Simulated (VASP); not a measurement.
Here is the system:

```yaml
crystal:
  lattice:
    - [2.93809, 0.00000, 0.00000]
    - [-1.46905, 2.54446, 0.00000]
    - [0.00000, 0.00000, 7.55591]
  atoms:
    - { symbol: Na, position: [0.00000, 0.00000, 0.00000] }
    - { symbol: Ni, position: [0.33333, 0.66667, 0.66097] }
    - { symbol: Ni, position: [0.66667, 0.33333, 0.33903] }
    - { symbol: O, position: [0.33333, 0.66667, 0.21179] }
    - { symbol: O, position: [0.66667, 0.33333, 0.78821] }
    - { symbol: O, position: [0.00000, 0.00000, 0.50000] }
```

Computed with PBEsol GGA, VASP's PBE PAW potentials (set 64) (plane waves; VASP). Run with 520 eV cut-off, Gaussian smearing of 0.050 eV, potentials Na_pv Ni O.

The run has a spin-polarised start. Other spin orders were not tried in this run.

Q: Give the spin-up energies of bands 13 to 26 at the high-symmetry points, in eV from the Fermi level.

A: 
```csv
band,Γ,M,K,A,L,H
13,-2.91,-4.87,-5.12,-3.52,-4.97,-5.03
14,-2.75,-4.09,-4.47,-2.77,-4.09,-4.54
15,-2.75,-3.81,-4.47,-2.77,-3.92,-4.54
16,-2.71,-2.65,-2.60,-2.71,-2.55,-2.60
17,-2.71,-2.21,-2.21,-2.71,-2.28,-2.20
18,-2.31,-2.15,-2.21,-2.32,-2.15,-2.20
19,-2.31,-2.06,-1.71,-2.32,-2.06,-1.72
20,-1.96,-1.81,-1.67,-1.76,-1.79,-1.65
21,-1.26,-1.67,-1.67,-1.48,-1.69,-1.65
22,-0.47,-1.44,-1.05,-0.43,-1.46,-0.98
23,-0.47,-0.97,-0.91,-0.43,-0.97,-0.95
24,0.43,0.05,-0.91,0.41,0.12,-0.95
25,0.43,0.36,0.15,0.41,0.36,0.07
26,2.83,7.44,8.68,4.13,6.64,8.62
```

Q: Give the spin-down energies of bands 13 to 26 at the high-symmetry points, in eV from the Fermi level.

A: 
```json
[
 {"band": "13", "Γ": "-2.53", "M": "-4.11", "K": "-4.75", "A": "-3.21", "L": "-4.10", "H": "-4.65"},
 {"band": "14", "Γ": "-2.40", "M": "-3.70", "K": "-3.75", "A": "-2.43", "L": "-3.71", "H": "-3.85"},
 {"band": "15", "Γ": "-2.40", "M": "-3.45", "K": "-3.75", "A": "-2.43", "L": "-3.54", "H": "-3.85"},
 {"band": "16", "Γ": "-1.83", "M": "-1.84", "K": "-1.46", "A": "-1.82", "L": "-1.71", "H": "-1.45"},
 {"band": "17", "Γ": "-1.83", "M": "-1.32", "K": "-1.42", "A": "-1.82", "L": "-1.41", "H": "-1.41"},
 {"band": "18", "Γ": "-1.45", "M": "-1.25", "K": "-1.42", "A": "-1.46", "L": "-1.25", "H": "-1.41"},
 {"band": "19", "Γ": "-1.45", "M": "-1.15", "K": "-0.91", "A": "-1.46", "L": "-1.15", "H": "-0.91"},
 {"band": "20", "Γ": "-1.25", "M": "-1.00", "K": "-0.91", "A": "-1.09", "L": "-0.99", "H": "-0.90"},
 {"band": "21", "Γ": "-0.54", "M": "-0.91", "K": "-0.91", "A": "-0.73", "L": "-0.93", "H": "-0.90"},
 {"band": "22", "Γ": "0.81", "M": "0.16", "K": "0.33", "A": "0.85", "L": "0.15", "H": "0.38"},
 {"band": "23", "Γ": "0.81", "M": "0.46", "K": "0.63", "A": "0.85", "L": "0.46", "H": "0.60"},
 {"band": "24", "Γ": "1.77", "M": "1.42", "K": "0.63", "A": "1.74", "L": "1.49", "H": "0.60"},
 {"band": "25", "Γ": "1.77", "M": "1.67", "K": "1.52", "A": "1.74", "L": "1.68", "H": "1.45"},
 {"band": "26", "Γ": "3.06", "M": "7.69", "K": "8.85", "A": "4.40", "L": "6.78", "H": "8.78"}
]
```

It has no gap at this level: it comes out as a metal or semimetal.

The structure comes from a computed database's NaNi2O3 entry (P-3m1); how it stands against other phases isn't given here. It was relaxed first, which changed the volume by -7 %.
